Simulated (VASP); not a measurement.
Crystal: ZrNbO4.

```
Zr Nb O
1.0
     3.20075   -3.03911    0.00000
     3.20075    3.03911    0.00000
    -0.46874    0.00000    3.30644
Zr Nb O
1 1 4
Cartesian
  0.0000 0.0000 0.0000
  2.9664 0.0000 1.6532
  4.1030 0.0000 3.1224
  2.9664 -1.8566 1.6532
  2.9664 1.8566 1.6532
  1.8298 0.0000 0.1841
```

The cell was built by a generator and needn't be a form met in nature.

```yaml
Program: VASP 6.6.1
Task: relaxation of cell and atoms
Functional: PBE
Potentials_or_basis: VASP PAW PBE potentials, release 64 (Zr_sv, Nb_sv, O)
Cutoff: 520 eV
k_mesh: 3 × 3 × 4
Occupations: gaussian, width 0.15 eV
Spin: no spin polarisation
```

At the start: pressure 62.3 GPa; volume 10.72 Å³/atom.

Task: How do energy, volume and symmetry change on relaxing?

Result: Over 17 steps the energy falls by 680.8 meV/atom and the volume is 12.51 Å³/atom (+16.7 %); space group C2/m (No. 12, to 0.05 Å).

Step by step:
| step | energy change (eV) | largest force (eV/Å) | pressure (GPa) | volume (Å³) |
| --- | --- | --- | --- | --- |
| 1 | 0.0000 | 5.4377 | 62.28 | 64.33 |
| 2 | 2.7276 | 0.8217 | -45.04 | 110.44 |
| 3 | -3.1236 | 0.6567 | -11.65 | 80.43 |
| 4 | -3.1764 | 0.8532 | -6.91 | 78.71 |
| 5 | -3.1810 | 0.9423 | -5.20 | 78.04 |
| 6 | -3.8587 | 0.9151 | -1.15 | 75.78 |
| 7 | -3.9862 | 0.8075 | 2.76 | 74.47 |
| 8 | -3.9867 | 0.8247 | 3.22 | 74.33 |
| 9 | -4.0349 | 0.2271 | -4.02 | 76.30 |
| 10 | -4.0527 | 0.3095 | -1.77 | 75.61 |
| 11 | -4.0716 | 0.1732 | 1.26 | 74.51 |
| 12 | -4.0722 | 0.2051 | 0.79 | 74.67 |
| 13 | -4.0798 | 0.1221 | -0.22 | 74.93 |
| 14 | -4.0801 | 0.1453 | -0.42 | 74.98 |
| 15 | -4.0834 | 0.1175 | 0.45 | 74.76 |
| 16 | -4.0836 | 0.1088 | 0.58 | 74.73 |
| 17 | -4.0850 | 0.0528 | -0.23 | 75.06 |

Final structure:
```cif
data_structure
_symmetry_space_group_name_H-M 'P 1'
_symmetry_Int_Tables_number 1
_cell_length_a 4.8808
_cell_length_b 4.8808
_cell_length_c 3.1514
_cell_angle_alpha 90.394
_cell_angle_beta 90.394
_cell_angle_gamma 89.073
_cell_volume 75.06
loop_
_atom_site_label
_atom_site_type_symbol
_atom_site_fract_x
_atom_site_fract_y
_atom_site_fract_z
_atom_site_occupancy
Zr1 Zr 0.00000 0.00000 0.00000 1
Nb1 Nb 0.50000 0.50000 0.50000 1
O1 O 0.69397 0.69397 0.00063 1
O2 O 0.79699 0.20301 0.50000 1
O3 O 0.20301 0.79699 0.50000 1
O4 O 0.30603 0.30603 0.99937 1
```

Caveat: the k mesh is coarse (spacing up to 0.48 Å⁻¹), so the values aren't converged; the volume moved by over 15 % at a fixed basis, so the end points are rough; an odd number of electrons without spin polarisation forces a metal; a magnetic or distorted state may lie lower.

Cost: the PBE cell relaxation behind this (6 atoms in its input) took 2.1 min (wall time) on one MPI rank of Intel Xeon 6975P-C (Granite Rapids). The command was `mpirun -np 1 vasp_std > vasp.out`. The host was shared, so the time is rough.
